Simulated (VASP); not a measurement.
Computed with PBEsol GGA, VASP's PBE PAW potentials (set 64) (plane waves; VASP).

VASP input:

### INCAR
```
SYSTEM = TiSe2
PREC = Accurate
ENCUT = 500
EDIFF = 1E-6
NELM = 100
ALGO = Normal
LREAL = .FALSE.
LASPH = .TRUE.
ISMEAR = 1
SIGMA = 0.1
GGA = PS
LMAXMIX = 4
LWAVE = .FALSE.
LCHARG = .FALSE.
IBRION = 2
ISIF = 3
NSW = 40
EDIFFG = -0.02
PSTRESS = 450
```

### KPOINTS
```
Regular mesh
0
Gamma
 11 11 6
```

**POSCAR**
```
TiSe2
1
    1.5323494468    -2.6541077621     0.0000000000
    1.5323494468     2.6541077621    -0.0000000000
    0.0000000000    -0.0000000000     5.2445357360
Ti Se
1 2
Direct
  0.0000000000   0.0000000000   0.0000000000
  0.3333330000   0.6666670000   0.3030805908
  0.6666670000   0.3333330000   0.6969194092
```

POTCAR, in this order: Ti_sv Se (PBE.64 set). Program: vasp_std.

The cell is squeezed to 45 GPa with the symmetry of the 1T structure kept; whether another phase is more stable at this pressure was not tested.

Task: What does the run give for the energy per atom (σ→0) and band gap (on the k-mesh)?

Result: 
| Quantity | Result |
|---|---|
| energy per atom (σ→0) | -5.873 eV/atom |
| band gap (on the k-mesh) | none (metal, semimetal or under 0.01 eV) |

OSZICAR:
```
...
DAV:   8    -0.176175362051E+02    0.13521E+00   -0.11552E+00  3456   0.972E+00    0.123E+00
DAV:   9    -0.176192667270E+02   -0.17305E-02   -0.37086E-02  3752   0.202E+00    0.284E-01
DAV:  10    -0.176195682203E+02   -0.30149E-03   -0.28007E-03  3584   0.469E-01    0.128E-01
DAV:  11    -0.176195471584E+02    0.21062E-04   -0.24649E-04  2960   0.147E-01    0.614E-02
DAV:  12    -0.176195586414E+02   -0.11483E-04   -0.19836E-04  3432   0.145E-01    0.113E-02
DAV:  13    -0.176195565647E+02    0.20767E-05   -0.77590E-06  3096   0.319E-02    0.358E-03
DAV:  14    -0.176195569346E+02   -0.36988E-06   -0.36312E-07  1608   0.585E-03
   1 F= -.56379424E+01 E0= -.56380344E+01  d E =-.563794E+01
```

The compound is TiSe2 in the 1T layered structure. It was relaxed first under an external pressure of 45 GPa. With PSTRESS set, F and E0 in the last line of OSZICAR include the PV term, so they are enthalpies per cell; the energy per atom in the table leaves it out.
